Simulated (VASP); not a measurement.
Method: PBE GGA, VASP's PBE PAW potentials (set 64) (plane waves; VASP 6.6.1).

VASP input:

### POSCAR
```
PrN
1
    0.0000000000     2.6066250000     2.6066250000
    2.6066250000     0.0000000000     2.6066250000
    2.6066250000     2.6066250000     0.0000000000
Pr N
1 1
Direct
  0.5000000000   0.5000000000   0.5000000000
  0.0000000000   0.0000000000   0.0000000000
```

### INCAR
```
ALGO = Normal
EDIFF = 1E-6
ENCUT = 520
GGA = PE
ISIF = 2
ISMEAR = 1
LASPH = T
LCHARG = F
LMAXMIX = 6
LREAL = F
LWAVE = F
NELM = 100
PREC = Accurate
SIGMA = 0.1
SYSTEM = PrN
```

### KPOINTS
```
kpoints
0
Gamma
  9 9 9
0 0 0
```

POTCAR, in this order: Pr_3 N (PBE.64 set). Program: vasp_std.

The run wrote:

File OUTCAR:
```
 ion  position               nearest neighbor table
   1  0.500  0.500  0.500-   2 2.61   2 2.61   2 2.61   2 2.61   2 2.61   2 2.61
   2  0.000  0.000  0.000-   1 2.61   1 2.61   1 2.61   1 2.61   1 2.61   1 2.61
  LATTYP: Found a face centered cubic cell.
 ALAT       =     5.2132500000
 Subroutine PRICEL returns:
 Original cell was already a primitive cell.
 Subroutine GETGRP returns: Found 48 space group operations
The static configuration has the point symmetry O_h .
The dynamic configuration has the point symmetry O_h .
 Subroutine INISYM returns: Found 48 space group operations
 Subroutine IBZKPT returns following result:
 Found     35 irreducible k-points:

 Following reciprocal coordinates:
            Coordinates               Weight
  0.000000  0.000000  0.000000      1.000000
  0.111111  0.000000  0.000000      8.000000
  0.222222  0.000000  0.000000      8.000000
  0.333333  0.000000  0.000000      8.000000
  0.444444  0.000000  0.000000      8.000000
  0.111111  0.111111  0.000000      6.000000
  0.222222  0.111111  0.000000     24.000000
  0.333333  0.111111  0.000000     24.000000
  0.444444  0.111111  0.000000     24.000000
...
```

OSZICAR:
```
       N       E                     dE             d eps       ncg     rms          rms(c)
DAV:   1     0.859708470599E+02    0.85971E+02   -0.78484E+03   848   0.125E+03
DAV:   2    -0.126910075698E+02   -0.98662E+02   -0.91101E+02  1036   0.269E+02
DAV:   3    -0.180145297195E+02   -0.53235E+01   -0.52655E+01  1244   0.611E+01
DAV:   4    -0.182392708981E+02   -0.22474E+00   -0.22466E+00  1068   0.937E+00
DAV:   5    -0.182415487589E+02   -0.22779E-02   -0.22778E-02  1148   0.958E-01    0.104E+01
DAV:   6    -0.160563039191E+02    0.21852E+01   -0.14860E+01  1024   0.289E+01    0.659E+00
DAV:   7    -0.156771301055E+02    0.37917E+00   -0.16650E+00  1004   0.965E+00    0.258E+00
DAV:   8    -0.156477251968E+02    0.29405E-01   -0.11335E-01  1084   0.326E+00    0.657E-01
DAV:   9    -0.156475999347E+02    0.12526E-03   -0.66477E-03  1136   0.739E-01    0.264E-01
DAV:  10    -0.156479955864E+02   -0.39565E-03   -0.69603E-04  1092   0.252E-01    0.241E-02
DAV:  11    -0.156480091987E+02   -0.13612E-04   -0.32814E-05  1064   0.586E-02    0.106E-02
DAV:  12    -0.156480086671E+02    0.53155E-06   -0.34799E-06  1028   0.151E-02
   1 F= -.15648009E+02 E0= -.15647931E+02  d E =-.231922E-03
```

OUTCAR:
```
------------------------ aborting loop because EDIFF is reached ----------------------------------------
  FORCE on cell =-STRESS in cart. coord.  units (eV):
  Direction    XX          YY          ZZ          XY          YZ          ZX
  --------------------------------------------------------------------------------------
  Total        0.0799083      0.0799083      0.0799083      0.0000000     -0.0000000      0.0000000
  in kB        3.6144072      3.6144072      3.6144072      0.0000000     -0.0000000      0.0000000
  external PRESSURE =       3.6144072 kB  Pullay stress =       0.0000000 kB
  volume of cell :       35.42
      direct lattice vectors                 reciprocal lattice vectors
     0.000000000  2.606625000  2.606625000    -0.191818923  0.191818923  0.191818923
     2.606625000  0.000000000  2.606625000     0.191818923 -0.191818923  0.191818923
     2.606625000  2.606625000  0.000000000     0.191818923  0.191818923 -0.191818923
  FREE ENERGIE OF THE ION-ELECTRON SYSTEM (eV)
  ---------------------------------------------------
  free  energy   TOTEN  =       -15.6480086671 eV

  energy  without entropy=      -15.6477767456  energy(sigma->0) =      -15.64793136
```
(Selected blocks of OUTCAR.)

The 4f electrons are frozen in the core of the lanthanide potential, so 4f levels, which can set the real gap, and their magnetism are missing.

The structure comes from a computed database's PrN entry (Fm-3m); how it stands against other phases isn't given here. The cell was not relaxed at this level.
